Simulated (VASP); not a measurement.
OSZICAR of a VASP run on Li (bcc):

**OSZICAR**
```
       N       E                     dE             d eps       ncg     rms          rms(c)
DAV:   1     0.106613209900E+01    0.10661E+01   -0.83277E+02  2010   0.484E+02
DAV:   2    -0.148446997203E+01   -0.25506E+01   -0.23874E+01  2755   0.593E+01
DAV:   3    -0.157664454394E+01   -0.92175E-01   -0.92153E-01  2335   0.859E+00
DAV:   4    -0.157936862103E+01   -0.27241E-02   -0.27241E-02  2605   0.906E-01
DAV:   5    -0.157937576254E+01   -0.71415E-05   -0.71419E-05  2440   0.527E-02    0.619E-01
DAV:   6    -0.158686920067E+01   -0.74934E-02   -0.29748E-03  2080   0.484E-01    0.403E-01
DAV:   7    -0.159301874725E+01   -0.61495E-02   -0.10758E-02  2060   0.858E-01    0.611E-02
DAV:   8    -0.159305013236E+01   -0.31385E-04   -0.19003E-04  2425   0.153E-01    0.103E-02
DAV:   9    -0.159305298642E+01   -0.28541E-05   -0.15881E-05  2525   0.570E-02    0.124E-03
DAV:  10    -0.159305430256E+01   -0.13161E-05   -0.11811E-06  2215   0.152E-02    0.120E-03
DAV:  11    -0.159305424764E+01    0.54920E-07   -0.36143E-07  2030   0.632E-03
   1 F= 0.54291707E+00 E0= 0.54322845E+00  d E =0.542917E+00
       N       E                     dE             d eps       ncg     rms          rms(c)
DAV:   1    -0.144753244368E+01    0.14552E+00   -0.11674E+00  2155   0.121E+01    0.192E+00
DAV:   2    -0.143365575763E+01    0.13877E-01   -0.62481E-02  2085   0.279E+00    0.117E+00
DAV:   3    -0.142640917775E+01    0.72466E-02   -0.24571E-02  2775   0.129E+00    0.173E-01
DAV:   4    -0.142635121466E+01    0.57963E-04   -0.17819E-03  2170   0.586E-01    0.436E-02
DAV:   5    -0.142638572500E+01   -0.34510E-04   -0.14042E-04  2005   0.148E-01    0.112E-02
DAV:   6    -0.142639301296E+01   -0.72880E-05   -0.23602E-05  2140   0.616E-02    0.161E-03
DAV:   7    -0.142639282634E+01    0.18662E-06   -0.10707E-06  2165   0.149E-02
   2 F= 0.50067351E+00 E0= 0.50091910E+00  d E =-.422436E-01
       N       E                     dE             d eps       ncg     rms          rms(c)
DAV:   1    -0.139259108875E+01    0.33802E-01   -0.36631E-02  2090   0.204E+00    0.342E-01
DAV:   2    -0.139212354611E+01    0.46754E-03   -0.18040E-03  2115   0.480E-01    0.206E-01
DAV:   3    -0.139190935335E+01    0.21419E-03   -0.82984E-04  2745   0.232E-01    0.301E-02
DAV:   4    -0.139190572561E+01    0.36277E-05   -0.52594E-05  2160   0.968E-02    0.925E-03
DAV:   5    -0.139190629837E+01   -0.57276E-06   -0.47921E-06  2035   0.268E-02
   3 F= 0.49950482E+00 E0= 0.49971807E+00  d E =-.434122E-01
```

Which electronic solver shows in the log?

It is blocked Davidson (ALGO = Normal, or the opening steps of other solvers). The INCAR had ALGO = Normal.

Can the final energy be trusted as converged?

The run converged. It stopped with EDIFF = 1E-6, NELM = 100, NSW = 40 and EDIFFG = -0.02 after 3 ionic steps (PBEsol GGA, plane waves, VASP's PBE PAW potentials (set 64)). Energy and stress use the plane-wave basis of the starting cell.

The compound is Li in the bcc structure. This run relaxes it under an external pressure of 30 GPa. Symmetry was kept, so distortions that lower it aren't found.
